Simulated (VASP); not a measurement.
These are PBE GGA, VASP's PBE PAW potentials (set 64) (plane waves; VASP) values and carry that method's errors.

The input files of a VASP run:

**POSCAR**
```
ZnS
1
    0.0000000000     2.7205248769     2.7205248769
    2.7205248769    -0.0000000000     2.7205248769
    2.7205248769     2.7205248769     0.0000000000
Zn S
1 1
Direct
  0.0000000000   0.0000000000   0.0000000000
  0.2500000000   0.2500000000   0.2500000000
```

INCAR:
```
! general
SYSTEM  = ZnS
PREC    = Accurate
ENCUT   = 480   ! plane-wave cut-off (eV)
LREAL   = F   ! projection in real space or not
LASPH   = T   ! aspherical one-centre terms

! electronic loop
EDIFF   = 1E-7   ! SCF stop (eV)
NELM    = 100   ! most electronic steps
ALGO    = Normal   ! blocked Davidson
LMAXMIX = 4   ! l cut-off of mixed one-centre charges

! smearing
ISMEAR  = 0   ! Gaussian
SIGMA   = 0.05   ! width (eV)

! functional
GGA     = PE

! ions
IBRION  = 2   ! conjugate gradients
NSW     = 40
ISIF    = 3
EDIFFG  = -0.01   ! ionic stop
PSTRESS = 200   ! kbar

! output
LWAVE   = F
LCHARG  = F
```

KPOINTS:
```
Automatic mesh
0
G
  8 8 8
```

POTCAR, in this order: Zn S (PBE.64 set). Program: vasp_std.

Output of the run:

### OUTCAR
```
 ion  position               nearest neighbor table
   1  0.000  0.000  0.000-   2 2.36   2 2.36   2 2.36   2 2.36
   2  0.250  0.250  0.250-   1 2.36   1 2.36   1 2.36   1 2.36
  LATTYP: Found a face centered cubic cell.
 ALAT       =     5.4410497538
 Subroutine PRICEL returns:
 Original cell was already a primitive cell.
 Subroutine GETGRP returns: Found 24 space group operations
The static configuration has the point symmetry T_d .
The dynamic configuration has the point symmetry T_d .
 Subroutine INISYM returns: Found 24 space group operations
 Subroutine IBZKPT returns following result:
 Found     29 irreducible k-points:

 Following reciprocal coordinates:
            Coordinates               Weight
  0.000000  0.000000  0.000000      1.000000
  0.125000  0.000000  0.000000      8.000000
  0.250000  0.000000  0.000000      8.000000
  0.375000  0.000000  0.000000      8.000000
  0.500000  0.000000  0.000000      4.000000
  0.125000  0.125000  0.000000      6.000000
  0.250000  0.125000  0.000000     24.000000
  0.375000  0.125000  0.000000     24.000000
  0.500000  0.125000  0.000000     24.000000
...
```

OSZICAR:
```
       N       E                     dE             d eps       ncg     rms          rms(c)
DAV:   1     0.886624238124E+02    0.88662E+02   -0.88659E+03   754   0.156E+03
DAV:   2    -0.120482105206E+01   -0.89867E+02   -0.85344E+02   834   0.282E+02
DAV:   3    -0.720341346000E+01   -0.59986E+01   -0.59742E+01   919   0.727E+01
DAV:   4    -0.727776944399E+01   -0.74356E-01   -0.74335E-01   854   0.864E+00
DAV:   5    -0.727899131456E+01   -0.12219E-02   -0.12219E-02   924   0.110E+00    0.682E+00
DAV:   6    -0.686738599906E+01    0.41161E+00   -0.95748E-01  1130   0.364E+01    0.527E+00
DAV:   7    -0.685189694077E+01    0.15489E-01   -0.33048E-01   784   0.561E+00    0.268E+00
DAV:   8    -0.685142325665E+01    0.47368E-03   -0.55068E-03   884   0.703E-01    0.771E-01
DAV:   9    -0.685172369851E+01   -0.30044E-03   -0.10936E-03   837   0.313E-01    0.122E-01
DAV:  10    -0.685186735925E+01   -0.14366E-03   -0.14320E-04   864   0.127E-01    0.564E-02
DAV:  11    -0.685188920941E+01   -0.21850E-04   -0.33483E-05   827   0.759E-02    0.743E-03
DAV:  12    -0.685189041459E+01   -0.12052E-05   -0.27774E-06   885   0.192E-02    0.521E-03
DAV:  13    -0.685189029516E+01    0.11943E-06   -0.30476E-07   855   0.127E-02    0.546E-04
DAV:  14    -0.685189027588E+01    0.19274E-07   -0.82988E-08   580   0.261E-03
   1 F= -.18249062E+01 E0= -.18249062E+01  d E =-.182491E+01
       N       E                     dE             d eps       ncg     rms          rms(c)
DAV:   1    -0.511180530680E+02   -0.44266E+02   -0.32759E+02   904   0.337E+02    0.789E+01
DAV:   2    -0.398672420545E+02    0.11251E+02   -0.66565E+02   754   0.738E+02    0.516E+01
DAV:   3    -0.964373017439E+01    0.30224E+02   -0.89199E+01   874   0.124E+02    0.161E+01
DAV:   4    -0.512298432564E+01    0.45207E+01   -0.13195E+01   908   0.990E+01    0.117E+01
DAV:   5    -0.501050108265E+01    0.11248E+00   -0.35269E+00   964   0.342E+01    0.141E+01
DAV:   6    -0.503858915131E+01   -0.28088E-01   -0.32552E-01   844   0.488E+00    0.158E+01
DAV:   7    -0.513457745510E+01   -0.95988E-01   -0.46681E-01   990   0.211E+01    0.151E+01
DAV:   8    -0.509884045090E+01    0.35737E-01   -0.30112E-01   904   0.236E+01    0.110E+01
DAV:   9    -0.507017833440E+01    0.28662E-01   -0.48911E-02   824   0.289E+00    0.643E+00
DAV:  10    -0.506838806134E+01    0.17903E-02   -0.35070E-03   949   0.206E+00    0.575E+00
DAV:  11    -0.505324132385E+01    0.15147E-01   -0.28374E-02   816   0.140E+00    0.971E-01
DAV:  12    -0.505290476212E+01    0.33656E-03   -0.59234E-03   884   0.620E-01    0.132E+00
DAV:  13    -0.505292670592E+01   -0.21944E-04   -0.20823E-04   968   0.436E-01    0.692E-01
DAV:  14    -0.505295796826E+01   -0.31262E-04   -0.83024E-05  1044   0.146E-01    0.319E-01
DAV:  15    -0.505289235816E+01    0.65610E-04   -0.53438E-05  1012   0.872E-02    0.177E-01
DAV:  16    -0.505286451151E+01    0.27847E-04   -0.87190E-05   846   0.793E-02    0.125E-02
DAV:  17    -0.505286468857E+01   -0.17706E-06   -0.46059E-06   899   0.222E-02    0.928E-04
DAV:  18    -0.505286462916E+01    0.59408E-07   -0.63870E-08   502   0.713E-03
   2 F= -.16264027E+01 E0= -.16264027E+01  d E =0.198503E+00
       N       E                     dE             d eps       ncg     rms          rms(c)
DAV:   1    -0.134816865286E+02   -0.84288E+01   -0.10079E+02   864   0.304E+02    0.189E+01
DAV:   2    -0.766867364719E+01    0.58130E+01   -0.14014E+01   884   0.110E+02    0.899E+00
DAV:   3    -0.671527274786E+01    0.95340E+00   -0.16338E+00   920   0.289E+01    0.489E+00
DAV:   4    -0.654095311665E+01    0.17432E+00   -0.38647E-01   859   0.972E+00    0.128E+00
DAV:   5    -0.651706420501E+01    0.23889E-01   -0.28540E-02   909   0.759E+00    0.382E-01
DAV:   6    -0.651594376572E+01    0.11204E-02   -0.14350E-02   894   0.208E+00    0.127E-01
DAV:   7    -0.651578506771E+01    0.15870E-03   -0.63475E-04  1026   0.666E-01    0.560E-02
DAV:   8    -0.651582544408E+01   -0.40376E-04   -0.12607E-04   835   0.136E-01    0.230E-02
DAV:   9    -0.651582741395E+01   -0.19699E-05   -0.14456E-05  1220   0.739E-02    0.249E-03
DAV:  10    -0.651582760819E+01   -0.19423E-06   -0.43056E-06   941   0.326E-02    0.293E-03
DAV:  11    -0.651582761171E+01   -0.35220E-08   -0.33820E-07   789   0.131E-02
   3 F= -.23108535E+01 E0= -.23108535E+01  d E =-.485947E+00
       N       E                     dE             d eps       ncg     rms          rms(c)
DAV:   1    -0.649793656754E+01    0.17891E-01   -0.92092E-02   889   0.798E+00    0.640E-01
DAV:   2    -0.649129996603E+01    0.66366E-02   -0.23735E-02   899   0.572E+00    0.261E-01
DAV:   3    -0.649052581597E+01    0.77415E-03   -0.88616E-04   938   0.492E-01    0.120E-01
DAV:   4    -0.649032350187E+01    0.20231E-03   -0.20786E-04   904   0.228E-01    0.587E-02
DAV:   5    -0.649030723691E+01    0.16265E-04   -0.23956E-05  1149   0.875E-02    0.261E-02
DAV:   6    -0.649030328648E+01    0.39504E-05   -0.75680E-06  1061   0.478E-02    0.423E-03
DAV:   7    -0.649030319418E+01    0.92307E-07   -0.12957E-06   799   0.123E-02    0.204E-03
DAV:   8    -0.649030307807E+01    0.11611E-06   -0.65786E-08   407   0.278E-03    0.500E-04
DAV:   9    -0.649030308475E+01   -0.66818E-08   -0.67541E-09   397   0.821E-04
   4 F= -.23117028E+01 E0= -.23117028E+01  d E =-.486797E+00
       N       E                     dE             d eps       ncg     rms          rms(c)
DAV:   1    -0.647710230056E+01    0.13201E-01   -0.33857E-02   889   0.486E+00    0.387E-01
DAV:   2    -0.647466866424E+01    0.24336E-02   -0.86322E-03   899   0.344E+00    0.159E-01
DAV:   3    -0.647438544575E+01    0.28322E-03   -0.32116E-04   920   0.287E-01    0.730E-02
DAV:   4    -0.647431214409E+01    0.73302E-04   -0.74053E-05   904   0.137E-01    0.353E-02
DAV:   5    -0.647430670395E+01    0.54401E-05   -0.87424E-06  1134   0.523E-02    0.157E-02
DAV:   6    -0.647430561460E+01    0.10894E-05   -0.27391E-06  1053   0.286E-02    0.254E-03
DAV:   7    -0.647430552731E+01    0.87293E-07   -0.45906E-07   744   0.738E-03
   5 F= -.23116186E+01 E0= -.23116186E+01  d E =-.486712E+00
       N       E                     dE             d eps       ncg     rms          rms(c)
DAV:   1    -0.650312879466E+01   -0.28823E-01   -0.70929E-02   889   0.708E+00    0.556E-01
DAV:   2    -0.649809123049E+01    0.50376E-02   -0.17389E-02   899   0.472E+00    0.229E-01
DAV:   3    -0.649748752396E+01    0.60371E-03   -0.65063E-04   848   0.344E-01    0.105E-01
DAV:   4    -0.649732549235E+01    0.16203E-03   -0.12990E-04   879   0.182E-01    0.491E-02
DAV:   5    -0.649730949860E+01    0.15994E-04   -0.18769E-05  1162   0.787E-02    0.195E-02
DAV:   6    -0.649730567387E+01    0.38247E-05   -0.56556E-06   950   0.356E-02    0.336E-03
DAV:   7    -0.649730595448E+01   -0.28062E-06   -0.66571E-07   784   0.880E-03    0.197E-03
DAV:   8    -0.649730609222E+01   -0.13774E-06   -0.42935E-08   402   0.224E-03    0.276E-04
DAV:   9    -0.649730607401E+01    0.18216E-07   -0.11893E-08   407   0.179E-03
   6 F= -.23115941E+01 E0= -.23115941E+01  d E =0.245113E-04
       N       E                     dE             d eps       ncg     rms          rms(c)
DAV:   1    -0.648679865318E+01    0.10507E-01   -0.20172E-02   889   0.375E+00    0.299E-01
DAV:   2    -0.648535149502E+01    0.14472E-02   -0.51205E-03   899   0.264E+00    0.122E-01
DAV:   3    -0.648518372635E+01    0.16777E-03   -0.19037E-04   928   0.217E-01    0.562E-02
DAV:   4    -0.648514076606E+01    0.42960E-04   -0.42938E-05   899   0.105E-01    0.271E-02
DAV:   5    -0.648513769327E+01    0.30728E-05   -0.52371E-06  1152   0.406E-02    0.118E-02
DAV:   6    -0.648513721372E+01    0.47956E-06   -0.16112E-06  1035   0.215E-02    0.195E-03
DAV:   7    -0.648513713623E+01    0.77486E-07   -0.25616E-07   608   0.551E-03
   7 F= -.23117255E+01 E0= -.23117255E+01  d E =-.106839E-03
```

OUTCAR:
```
------------------------ aborting loop because EDIFF is reached ----------------------------------------
  FORCE on cell =-STRESS in cart. coord.  units (eV):
  Direction    XX          YY          ZZ          XY          YZ          ZX
  --------------------------------------------------------------------------------------
  Total        4.1769433      4.1769433      4.1769433      0.0000000      0.0000000     -0.0000000
  in kB      200.1692472    200.1692472    200.1692472      0.0000000      0.0000000     -0.0000000
  external PRESSURE =       0.1692472 kB  Pullay stress =     200.0000000 kB
  volume of cell :       33.43
      direct lattice vectors                 reciprocal lattice vectors
    -0.000000000  2.556901149  2.556901149    -0.195549210  0.195549210  0.195549210
     2.556901149 -0.000000000  2.556901149     0.195549210 -0.195549210  0.195549210
     2.556901149  2.556901149  0.000000000     0.195549210  0.195549210 -0.195549210
  FREE ENERGIE OF THE ION-ELECTRON SYSTEM (eV)
  ---------------------------------------------------
  free  energy   TOTEN  =        -6.4851371362 eV

  energy  without entropy=       -6.4851371362  energy(sigma->0) =       -6.48513714
  enthalpy is  TOTEN    =        -2.3117254876 eV   P V=        4.1734116486

 reached required accuracy - stopping structural energy minimisation
```
(Selected blocks of OUTCAR.)

**CONTCAR**
```
ZnS
   1.00000000000000
    -0.0000000000000000    2.5569011489914932    2.5569011489914932
     2.5569011489914932   -0.0000000000000000    2.5569011489914932
     2.5569011489914932    2.5569011489914932    0.0000000000000000
  Zn              S
     1     1
Direct
     0.0000000000000000    0.0000000000000000    0.0000000000000000
     0.2500000000000000    0.2500000000000000    0.2500000000000000
```

### OUTCAR
```
 val. band max:        3.8159443255   @ k =   0.0000   0.0000   0.0000

 cond. band min:       6.6887557968   @ k =   0.0000   0.0000   0.0000


 Fermi energy:         4.0566309481

 k-point     1 :       0.0000    0.0000    0.0000
  band No.  band energies     occupation
      1     -10.6295      2.00000
      2      -3.3473      2.00000
      3      -3.3473      2.00000
      4      -3.3473      2.00000
      5      -2.6332      2.00000
      6      -2.6332      2.00000
      7       3.8159      2.00000
      8       3.8159      2.00000
      9       3.8159      2.00000
     10       6.6888      0.00000
     11      10.0288      0.00000
     12      10.0288      0.00000
     13      10.0288      0.00000

 k-point     2 :       0.1250    0.0000    0.0000
  band No.  band energies     occupation
      1     -10.4763      2.00000
      2      -3.3626      2.00000
      3      -3.3182      2.00000
      4      -3.3182      2.00000
      5      -2.6363      2.00000
      6      -2.6363      2.00000
      7       2.5773      2.00000
      8       3.6174      2.00000
      9       3.6174      2.00000
     10       7.4606      0.00000
     11      10.0892      0.00000
     12      10.3435      0.00000
     13      10.3435      0.00000

 k-point     3 :       0.2500    0.0000    0.0000
  band No.  band energies     occupation
      1     -10.0690      2.00000
      2      -3.3558      2.00000
      3      -3.2547      2.00000
      4      -3.2547      2.00000
      5      -2.6320      2.00000
      6      -2.6320      2.00000
      7       0.5593      2.00000
      8       3.1952      2.00000
      9       3.1952      2.00000
     10       7.7436      0.00000
     11      10.7682      0.00000
     12      10.7682      0.00000
     13      11.1923      0.00000

 k-point     4 :       0.3750    0.0000    0.0000
  band No.  band energies     occupation
      1      -9.5912      2.00000
      2      -3.2057      2.00000
      3      -3.2057      2.00000
...
```

Energy and stress use the plane-wave basis of the starting cell.

The compound is ZnS in the zinc blende structure. This run relaxes it under an external pressure of 20 GPa, where real ZnS takes the rock salt structure, so the result is for a metastable phase. Symmetry was kept, so distortions that lower it aren't found.
